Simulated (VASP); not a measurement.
```
SrTe
1.0
    0.00000     3.30729     3.30729
    3.30729     0.00000     3.30729
    3.30729     3.30729     0.00000
Sr Te
1 1
Direct
  0.00000   0.00000   0.00000
  0.50000   0.50000   0.50000
```

The numbers are results of PBEsol GGA, VASP's PBE PAW potentials (set 64) (plane waves; VASP), not measurements. Numerical set-up: 480 eV cut-off, 6×6×6 Γ-centred mesh, Gaussian smearing of 0.050 eV, potentials Sr_sv Te.

Stress in GPa, positive for a compressed cell; the cube axes lie along x, y and z, and the ions stay on their sites.

```
strain                        σxx    σyy    σzz
--------------------------  -----  -----  -----
none                         0.01   0.01   0.01
εxx = +1.5 %, εzz = +1.5 %  -1.30  -0.30  -1.30
εyy = +0.5 %                -0.04  -0.41  -0.04
```

### Question
Fit C11 and C12 to these rows, and predict the stress for εyy = -4.0 %, εzz = -4.0 %.

### Answer
Least squares on Δσ_i = −C11 ε_i − C12 (ε_j + ε_k) over all components shown gives C11 = 78 GPa and C12 = 10 GPa, and so σxx, σyy, σzz = 0.82, 3.52, 3.52 GPa. The run gave 0.86, 5.09, 5.09 GPa; the difference holds the non-linear terms and numerical noise.

Left out are shears, moved atoms, failed runs and, from the fit, strains over 2.5 %.

The compound is SrTe in the rock salt structure.
